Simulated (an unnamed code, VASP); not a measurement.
# Cross-check of HfSi between VASP and the unnamed code, part 2 of 2

Aim: how closely do two programs agree when they are given the same cell, functional and k mesh? The cell is generated by rule, not measured, and may not be a known phase. The cell is taken from a series of runs on this material, whose earlier steps may have relaxed, scaled, displaced or heated it; both programs get it as it stands.

VASP 6.6.1 and the unnamed code.

So far: Starting point; the unnamed code: zone-centre phonons, LDA.

**3. VASP: zone-centre phonons, LDA**

Level of this step: LDA; plane waves and PAW (Hf_pv, Si); invented cell (VASP).

The same cell, functional (in two slightly different forms), mesh and smearing now go to VASP, with its own data sets.

Lines of VASP's logs that name or quote its potential files are left out.

File INCAR:

```
SYSTEM = HfSi
PREC = Accurate
ENCUT = 500
EDIFF = 1E-08
NELM = 120
ISMEAR = 1
SIGMA = 0.15
LREAL = .FALSE.
ALGO = Normal
GGA = PW92
NBANDS = 13
LASPH = .TRUE.
LORBIT = 11
LWAVE = .FALSE.
LCHARG = .FALSE.
ISIF = 2
IBRION = 8
GGA_COMPAT = .FALSE.
KPAR = 2
```

File POSCAR:

```
HfSi
1.0
    3.2236273898      0.0000000000      0.0000000000
    0.0000000000      3.2236273898      0.0000000000
    0.0000000000      0.0000000000      3.2236273898
Hf Si
1 1
Direct
    0.0000000000      0.0000000000      0.0000000000
    0.5000000000      0.5000000000      0.5000000000
```

File KPOINTS:

```
Automatic mesh
0
Gamma
12 12 12
0 0 0
```

The projector-augmented-wave data sets are Hf_pv and Si (LDA family, release 64).

Started as:

```bash
$ mpirun -np 2 vasp_std
```

Numbers of over 12 decimals in the logs are rounded to 6 here.

Log:

```text
[banner, memory and clock lines left out]
running    2 mpi-ranks, on    1 nodes
 distrk:  each k-point on    1 cores,    2 groups
 distr:  one band on    1 cores,    1 groups

 POSCAR found type information on POSCAR HfSi
 POSCAR found :  2 types and       2 ions
|                                                                             |
|               ----> ADVICE to this user running VASP <----                  |
|                                                                             |
|     You enforced a specific xc type in the INCAR file but a different       |
|     [... a line on the potential file left out ...]
|     I HOPE YOU KNOW WHAT YOU ARE DOING!                                     |
|                                                                             |

 LDA part: xc-table for (Slater(with rela. corr.)+PW92), standard interpolation
 POSCAR, INCAR and KPOINTS ok, starting setup
 FFT: planning ... GRIDC
 FFT: planning ... GRID_SOFT
 FFT: planning ... GRID
 WAVECAR not read
 entering main loop
       N       E                     dE             d eps       ncg     rms          rms(c)
DAV:   1     0.217828682589E+02    0.21783E+02   -0.70029E+03  2184   0.951E+02
DAV:   2    -0.169086683991E+02   -0.38692E+02   -0.37045E+02  2803   0.188E+02
DAV:   3    -0.179915874795E+02   -0.10829E+01   -0.10662E+01  2804   0.220E+01
DAV:   4    -0.179997331063E+02   -0.81456E-02   -0.81416E-02  2549   0.236E+00
DAV:   5    -0.179998160744E+02   -0.82968E-04   -0.82964E-04  2804   0.215E-01    0.448E+01
DAV:   6    -0.173574528438E+02    0.64236E+00   -0.15219E+00  2499   0.649E+00    0.294E+01
DAV:   7    -0.173021963534E+02    0.55256E-01   -0.19948E-01  2694   0.315E+00    0.351E+00
DAV:   8    -0.172974797083E+02    0.47166E-02   -0.15694E-02  2489   0.744E-01    0.607E-01
DAV:   9    -0.172973081946E+02    0.17151E-03   -0.12862E-03  2764   0.275E-01    0.201E-01
DAV:  10    -0.172973066875E+02    0.15071E-05   -0.23260E-05  2610   0.310E-02    0.471E-02
DAV:  11    -0.172973060617E+02    0.62575E-06   -0.27171E-06  2544   0.872E-03    0.104E-02
DAV:  12    -0.172973060219E+02    0.39891E-07   -0.22047E-07  2754   0.357E-03    0.146E-03
DAV:  13    -0.172973060219E+02   -0.35698E-10   -0.34204E-09  1432   0.491E-04
   1 F= -.17297306E+02 E0= -.17296726E+02  d E =-.174011E-02
 Linear response reoptimize wavefunctions to high precision
DAV:   1    -0.172973060206E+02    0.12558E-08   -0.28734E-09  2478   0.339E-04
DAV:   2    -0.172973060206E+02    0.15461E-10   -0.54299E-11  1247   0.593E-05
 Linear response DOF=           2
 Linear response progress:
  Degree of freedom:   1/  2
       N       E                     dE             d eps       ncg     rms          rms(c)
RMM:   1    -0.205239292810E+00   -0.20524E+00    0.51302E+00  5654   0.131E+01
RMM:   2    -0.212240841246E+00   -0.70015E-02   -0.34533E-02  7876   0.124E+00    0.530E-01
RMM:   3    -0.211871181184E+00    0.36966E-03   -0.21251E-03 10334   0.200E-01    0.178E-01
RMM:   4    -0.211601403748E+00    0.26978E-03   -0.15080E-04 10325   0.573E-02    0.143E-01
RMM:   5    -0.211311456258E+00    0.28995E-03   -0.35264E-05 10910   0.354E-02    0.204E-02
RMM:   6    -0.211276310854E+00    0.35145E-04   -0.25594E-06 10920   0.825E-03    0.490E-03
RMM:   7    -0.211276324921E+00   -0.14067E-07   -0.27299E-06 10214   0.425E-03    0.164E-03
RMM:   8    -0.211276237422E+00    0.87499E-07   -0.16627E-06 11053   0.111E-03    0.107E-03
RMM:   9    -0.211276700912E+00   -0.46349E-06   -0.18251E-06 11633   0.368E-04    0.556E-04
RMM:  10    -0.211277545503E+00   -0.84459E-06   -0.10372E-06 10588   0.167E-04    0.146E-04
RMM:  11    -0.211277538108E+00    0.73949E-08   -0.59052E-07 11312   0.835E-05    0.794E-06
RMM:  12    -0.211277614417E+00   -0.76309E-07   -0.34445E-07 11854   0.431E-05    0.283E-05
RMM:  13    -0.211277615592E+00   -0.11751E-08   -0.19946E-07 11270   0.251E-05    0.179E-05
RMM:  14    -0.211277614615E+00    0.97739E-09   -0.12329E-07  9405   0.155E-05    0.448E-06
RMM:  15    -0.211277624266E+00   -0.96516E-08   -0.70207E-08  7972   0.105E-05    0.115E-05
 first order change of Fermi-energy   0.14599E-03
 force on displaced ion       1 direction 1 :  -4.719  -0.000   0.000
 Linear response progress:
  Degree of freedom:   2/  2
       N       E                     dE             d eps       ncg     rms          rms(c)
RMM:   1    -0.175317340547E-01   -0.17532E-01    0.25000E-02 11122   0.949E-01
RMM:   2    -0.179074466992E-01   -0.37571E-03   -0.89201E-04  8382   0.157E-01    0.339E-01
RMM:   3    -0.179521343345E-01   -0.44688E-04   -0.33127E-04  7647   0.925E-02    0.163E-01
RMM:   4    -0.181998616387E-01   -0.24773E-03   -0.15369E-04  8320   0.552E-02    0.212E-02
RMM:   5    -0.181925541591E-01    0.73075E-05   -0.90356E-06  8515   0.201E-02    0.474E-03
RMM:   6    -0.181975345303E-01   -0.49804E-05   -0.70426E-07  8461   0.478E-03    0.184E-03
RMM:   7    -0.181927637882E-01    0.47707E-05   -0.10255E-07  8861   0.192E-03    0.616E-04
RMM:   8    -0.181954808744E-01   -0.27171E-05   -0.15520E-08  8609   0.569E-04    0.418E-04
RMM:   9    -0.181952539059E-01    0.22697E-06   -0.20466E-09  8678   0.209E-04    0.343E-05
RMM:  10    -0.181952844037E-01   -0.30498E-07   -0.13926E-09  9453   0.573E-05    0.191E-05
RMM:  11    -0.181952771143E-01    0.72894E-08   -0.86028E-10  8879   0.130E-05    0.576E-06
 first order change of Fermi-energy   0.33439E-03
 force on displaced ion       2 direction 1 :  -4.719   0.000  -0.000
 Linear response finished
```

Parts of OUTCAR (step 3):

```text
ion  position               nearest neighbor table
   1  0.000  0.000  0.000-   2 2.79   2 2.79   2 2.79   2 2.79   2 2.79   2 2.79   2 2.79   2 2.79

  LATTYP: Found a simple cubic cell.
 ALAT       =     3.2236273898

 Subroutine GETGRP returns: Found 48 space group operations
 (whereof 48 operations were pure point group operations)

The static configuration has the point symmetry O_h .

 Found     84 irreducible k-points:

   k-points           NKPTS =     84   k-points in BZ     NKDIM =     84   number of bands    NBANDS=     13

   dimension x,y,z NGX =    24 NGY =   24 NGZ =   24
   dimension x,y,z NGXF=    48 NGYF=   48 NGZF=   48

   ENCUT  =  500.0 eV  36.75 Ry    6.06 a.u.   5.88  5.88  5.88*2*pi/ulx,y,z

   NELECT =      14.0000    total number of electrons

 k-points in reciprocal lattice and weights: Automatic mesh
   0.00000000  0.00000000  0.00000000       0.001
   0.08333333  0.00000000  0.00000000       0.003
   0.16666667  0.00000000  0.00000000       0.003
   0.25000000  0.00000000  0.00000000       0.003
   0.33333333  0.00000000  0.00000000       0.003
   0.41666667  0.00000000  0.00000000       0.003
   0.50000000  0.00000000  0.00000000       0.002
   0.08333333  0.08333333  0.00000000       0.007
   0.16666667  0.08333333  0.00000000       0.014
[...]
0.50000000  0.50000000  0.41666667       0.003
   0.50000000  0.50000000  0.50000000       0.001

 average (electrostatic) potential at core
       1 -34.6277       2 -83.1303

  Total        0.0406469      0.0406469      0.0406469     -0.0000000      0.0000000      0.0000000
  in kB        1.9440323      1.9440323      1.9440323     -0.0000000      0.0000000      0.0000000
  external PRESSURE =       1.9440323 kB  Pullay stress =       0.0000000 kB

  energy-cutoff  :      500.00
  volume of cell :       33.50
      direct lattice vectors                 reciprocal lattice vectors
     3.223627390  0.000000000  0.000000000     0.310209549  0.000000000  0.000000000
     0.000000000  3.223627390  0.000000000     0.000000000  0.310209549  0.000000000
     0.000000000  0.000000000  3.223627390     0.000000000  0.000000000  0.310209549

 POSITION                                       TOTAL-FORCE (eV/Angst)
 -----------------------------------------------------------------------------------
      0.00000      0.00000      0.00000         0.000000      0.000000      0.000000
      1.61181      1.61181      1.61181         0.000000      0.000000      0.000000
 -----------------------------------------------------------------------------------
    total drift:                               -0.000000      0.000000      0.000000

 Eigenvectors and eigenvalues of the dynamical matrix
 ----------------------------------------------------

   1 f  =    6.894154 THz    43.317250 2PiTHz  229.964239 cm-1    28.511919 meV
             X         Y         Z           dx          dy          dz
      0.000000  0.000000  0.000000    -0.000000   -0.000000   -0.368696
      1.611814  1.611814  1.611814     0.000000    0.000000    0.929550

   2 f  =    6.894154 THz    43.317250 2PiTHz  229.964239 cm-1    28.511919 meV
             X         Y         Z           dx          dy          dz
      0.000000  0.000000  0.000000    -0.000000    0.368696   -0.000000
      1.611814  1.611814  1.611814    -0.000000   -0.929550    0.000000

   3 f  =    6.894154 THz    43.317250 2PiTHz  229.964239 cm-1    28.511919 meV
             X         Y         Z           dx          dy          dz
      0.000000  0.000000  0.000000     0.368696   -0.000000   -0.000000
      1.611814  1.611814  1.611814    -0.929550    0.000000    0.000000

   4 f/i=    0.000187 THz     0.001175 2PiTHz    0.006239 cm-1     0.000773 meV
             X         Y         Z           dx          dy          dz
      0.000000  0.000000  0.000000    -0.210514    0.905399   -0.000000
      1.611814  1.611814  1.611814    -0.083498    0.359117    0.000000

   5 f/i=    0.000187 THz     0.001175 2PiTHz    0.006239 cm-1     0.000773 meV
             X         Y         Z           dx          dy          dz
      0.000000  0.000000  0.000000    -0.000000   -0.000000   -0.929550
      1.611814  1.611814  1.611814     0.000000    0.000000   -0.368696

   6 f/i=    0.000187 THz     0.001175 2PiTHz    0.006239 cm-1     0.000773 meV
             X         Y         Z           dx          dy          dz
      0.000000  0.000000  0.000000    -0.905399   -0.210514    0.000000
      1.611814  1.611814  1.611814    -0.359117   -0.083498    0.000000

 ELASTIC MODULI CONTR FROM IONIC RELAXATION (kBar)
 Direction    XX          YY          ZZ          XY          YZ          ZX
 --------------------------------------------------------------------------------
 XX           0.0000      0.0000      0.0000      0.0000      0.0000      0.0000
 YY           0.0000      0.0000      0.0000      0.0000      0.0000      0.0000
 ZZ           0.0000      0.0000      0.0000      0.0000      0.0000      0.0000
 XY           0.0000      0.0000      0.0000      0.0000      0.0000      0.0000
 YZ           0.0000      0.0000      0.0000      0.0000      0.0000      0.0000
 ZX           0.0000      0.0000      0.0000      0.0000      0.0000      0.0000
 --------------------------------------------------------------------------------
```

Harder data sets than Hf_pv exist (the GW ones), and pressures, volumes and forces can shift noticeably with them.

**4. Differences**

Known differences besides the potentials themselves: VASP's run holds the zone centre alone; the data sets hold 30 valence electrons in the unnamed code (on its default PAW (the set named soft_2) files) and 14 in VASP; the cutoff is 420 eV in the unnamed code and 500 eV in VASP; VASP's log shows a relativistic correction to its local exchange, the unnamed code's none. Total energies have different zeros and are not compared.

Both answers:

```tsv
quantity	unnamed code	VASP	difference
optical mode 1 to 3 (cm⁻¹)	227.0	230.0	-1.30 %
```

Modes are paired by rising frequency, not by their patterns, so a pair may set unlike modes beside each other; they are those without the splitting of longitudinal modes.

**5. Outcome**

```json
{
  "r.m.s. difference of the optical zone-centre modes, each program's sorted by frequency (zone-centre phonons, LDA)": "3.0 cm⁻¹",
  "difference in optical mode 1 to 3 (zone-centre phonons, LDA)": "-1.3 %"
}
```

What this shows: The r.m.s. difference of the optical zone-centre modes, each program's sorted by frequency is 3.0 cm⁻¹ (zone-centre phonons, LDA). The data sets hold unlike numbers of valence electrons (30 in the unnamed code and 14 in VASP), so part of the differences may come from the potentials. Among the rows given in per cent, the largest difference of the zone-centre phonons, LDA pair is in optical mode 1 to 3, -1.3 %. Such differences can come from data sets, numerical settings and the points named under the comparisons, not from the functional's error against experiment.

[Lines on the potential files, build, host, timing and source positions are cut from VASP's logs without a mark.]

[Logs are printed without paths, hosts, clocks, repeated set-up lines and the standing remarks that a program may print on its own settings, such as how far it seeks lower states.]

[Hosts, paths, dates, database ids (printed as entryN), source tags and the programs' standing remarks are cut or masked in the printed files.]

[VASP runs that did not converge can be left out without a line of their own.]
